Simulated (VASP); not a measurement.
Output of a VASP run:

### OUTCAR
```
 ion  position               nearest neighbor table
   1  0.011  0.986  0.002-   2 2.54   2 2.54   2 2.59   2 2.62   2 2.67   2 2.67
   2  0.489  0.514  0.498-   1 2.54   1 2.54   1 2.59   1 2.62   1 2.67   1 2.67
  LATTYP: Found a face centered cubic cell.
 ALAT       =     5.2088000000
 Subroutine PRICEL returns:
 Original cell was already a primitive cell.
 Subroutine GETGRP returns: Found  1 space group operations
The static configuration has the point symmetry C_1 .
The dynamic configuration has the point symmetry C_1 .
 Subroutine INISYM returns: Found  1 space group operations
 Subroutine IBZKPT returns following result:
 Found   2664 irreducible k-points:

 Following reciprocal coordinates:
            Coordinates               Weight
  0.045455  0.045455  0.045455      2.000000
  0.045455  0.000000  0.000000      2.000000
  0.000000  0.000000 -0.045455      2.000000
  0.000000  0.045455  0.000000      2.000000
  0.136364  0.045455  0.045455      2.000000
  0.045455  0.136364  0.045455      2.000000
  0.045455  0.045455  0.136364      2.000000
  0.045455  0.000000 -0.090909      2.000000
  0.136364  0.090909  0.090909      2.000000
  0.045455 -0.090909  0.000000      2.000000
  0.000000  0.090909 -0.045455      2.000000
  0.090909  0.000000 -0.045455      2.000000
 -0.090909 -0.090909 -0.136364      2.000000
  0.090909  0.136364  0.090909      2.000000
  0.000000  0.045455 -0.090909      2.000000
 -0.090909  0.045455  0.000000      2.000000
  0.227273  0.045455  0.045455      2.000000
  0.045455  0.227273  0.045455      2.000000
  0.045455  0.045455  0.227273      2.000000
  0.045455  0.000000 -0.181818      2.000000
  0.227273  0.181818  0.181818      2.000000
  0.045455 -0.181818  0.000000      2.000000
  0.000000  0.181818 -0.045455      2.000000
  0.181818  0.000000 -0.045455      2.000000
 -0.181818 -0.181818 -0.227273      2.000000
  0.181818  0.227273  0.181818      2.000000
  0.000000  0.045455 -0.181818      2.000000
 -0.181818  0.045455  0.000000      2.000000
  0.318182  0.045455  0.045455      2.000000
  0.045455  0.318182  0.045455      2.000000
  0.045455  0.045455  0.318182      2.000000
  0.045455  0.000000 -0.272727      2.000000
  0.318182  0.272727  0.272727      2.000000
  0.045455 -0.272727  0.000000      2.000000
  0.000000  0.272727 -0.045455      2.000000
  0.272727  0.000000 -0.045455      2.000000
 -0.272727 -0.272727 -0.318182      2.000000
  0.272727  0.318182  0.272727      2.000000
  0.000000  0.045455 -0.272727      2.000000
 -0.272727  0.045455  0.000000      2.000000
   k-points           NKPTS =   2664   k-points in BZ     NKDIM =   2664   number of bands    NBANDS=      8
   number of dos      NEDOS =    301   number of ions     NIONS =      2
   total plane-waves  NPLWV =  13824
   dimension x,y,z NGX =    24 NGY =   24 NGZ =   24
   dimension x,y,z NGXF=    48 NGYF=   48 NGZF=   48
   ions per type =               1   1
   PREC   = accura    normal or accurate (medium, high low for compatibility)
   ISTART =      0    job   : 0-new  1-cont  2-samecut
   ICHARG =      2    charge: 1-file 2-atom 10-const
   ISPIN  =      1    spin polarized calculation?
   LNONCOLLINEAR =      F non collinear calculations
   LSORBIT =      F    spin-orbit coupling
   INIWAV =      1    electr: 0-lowe 1-rand  2-diag
   ENCUT  =  300.0 eV  22.05 Ry    4.70 a.u.   5.20  5.20  5.20*2*pi/ulx,y,z
   NELM   =    100;   NELMIN=  2; NELMDL= -5     # of ELM steps
   EDIFF  = 0.1E-05   stopping-criterion for ELM
   LREAL  =      F    real-space projection
   NLSPLINE    = F    spline interpolate recip. space projectors
   LMAXMIX     =    2 max onsite mixed and CHGCAR
   VOSKOWN=      0    Vosko Wilk Nusair interpolation
   EDIFFG = 0.1E-04   stopping-criterion for IOM
   NSW    =      0    number of steps for IOM
   NBLOCK =      1;   KBLOCK =      1    inner block; outer block
   IBRION =     -1    ionic relax: 0-MD 1-quasi-New 2-CG
...
```

**OSZICAR**
```
       N       E                     dE             d eps       ncg     rms          rms(c)
DAV:   1     0.130458381558E+02    0.13046E+02   -0.28113E+03 46288   0.507E+02
DAV:   2    -0.837910464339E+01   -0.21425E+02   -0.20236E+02 60328   0.886E+01
DAV:   3    -0.889537535737E+01   -0.51627E+00   -0.51627E+00 50768   0.182E+01
DAV:   4    -0.889733624820E+01   -0.19609E-02   -0.19609E-02 68248   0.121E+00
DAV:   5    -0.889733769372E+01   -0.14455E-05   -0.14455E-05 52568   0.258E-02    0.446E+00
DAV:   6    -0.852951797870E+01    0.36782E+00   -0.94962E-01 44056   0.482E+00    0.350E+00
DAV:   7    -0.848868654117E+01    0.40831E-01   -0.24014E-01 53968   0.260E+00    0.232E+00
DAV:   8    -0.848878851406E+01   -0.10197E-03   -0.13272E-02 48384   0.955E-01    0.874E-01
DAV:   9    -0.848861613113E+01    0.17238E-03   -0.54001E-04 53352   0.184E-01    0.261E-01
DAV:  10    -0.848865626671E+01   -0.40136E-04   -0.14378E-04 61208   0.789E-02    0.168E-02
DAV:  11    -0.848865334618E+01    0.29205E-05   -0.18822E-05 49656   0.223E-02    0.851E-03
DAV:  12    -0.848865336726E+01   -0.21076E-07   -0.38558E-07 25912   0.521E-03
   1 F= -.84886534E+01 E0= -.84886534E+01  d E =-.746471E-13
```

**OUTCAR**
```
------------------------ aborting loop because EDIFF is reached ----------------------------------------
  FORCE on cell =-STRESS in cart. coord.  units (eV):
  Direction    XX          YY          ZZ          XY          YZ          ZX
  --------------------------------------------------------------------------------------
  Total        0.1938859      0.2113219      0.0929035      0.0133455      0.0027874     -0.0025787
  in kB        8.7923258      9.5830136      4.2129823      0.6051927      0.1264022     -0.1169403
  external PRESSURE =       7.5294406 kB  Pullay stress =       0.0000000 kB
  volume of cell :       35.33
      direct lattice vectors                 reciprocal lattice vectors
     0.000000000  2.604400000  2.604400000    -0.191982798  0.191982798  0.191982798
     2.604400000  0.000000000  2.604400000     0.191982798 -0.191982798  0.191982798
     2.604400000  2.604400000  0.000000000     0.191982798  0.191982798 -0.191982798
 POSITION                                       TOTAL-FORCE (eV/Angst)
 -----------------------------------------------------------------------------------
      2.57322      0.03363      2.59780         0.171720     -0.186333      0.035115
      2.63558      2.57077      2.61100        -0.171720      0.186333     -0.035115
 -----------------------------------------------------------------------------------
    total drift:                                0.000143     -0.000171     -0.000017
  FREE ENERGIE OF THE ION-ELECTRON SYSTEM (eV)
  ---------------------------------------------------
  free  energy   TOTEN  =        -8.4886533673 eV

  energy  without entropy=       -8.4886533673  energy(sigma->0) =       -8.48865337
```
(Selected blocks of OUTCAR.)

File POSCAR:
```
MgS
1
    0.0000000000     2.6044000000     2.6044000000
    2.6044000000     0.0000000000     2.6044000000
    2.6044000000     2.6044000000     0.0000000000
Mg S
1 1
Direct
  0.0111760000  -0.0137090000   0.0017380000
  0.4888240000   0.5137090000   0.4982620000
```

Problem. Reconstruct the remaining input files.

Solution. This is not unique; one that fits is the input of the run itself, PBE GGA, plane waves, VASP's PBE PAW potentials (set 64).

File KPOINTS:
```
Automatic mesh
0
Gamma
11 11 11
0.5 0.5 0.5
```

**INCAR**
```
! general
SYSTEM = MgS
PREC   = Accurate
ENCUT  = 300
LREAL  = .FALSE.
LASPH  = .TRUE.

! electronic loop
EDIFF  = 1E-6
NELM   = 100
ALGO   = Normal

! smearing
ISMEAR = 0
SIGMA  = 0.05

! functional
GGA    = PE

! ions
ISIF   = 2

! output
LWAVE  = .FALSE.
LCHARG = .FALSE.
```

POTCAR, in this order: Mg S (PBE.64 set). Program: vasp_std.

The structure comes from a computed database's MgS entry; how it stands against other phases isn't given here. The cell was not relaxed at this level, atoms are displaced from their ideal sites.
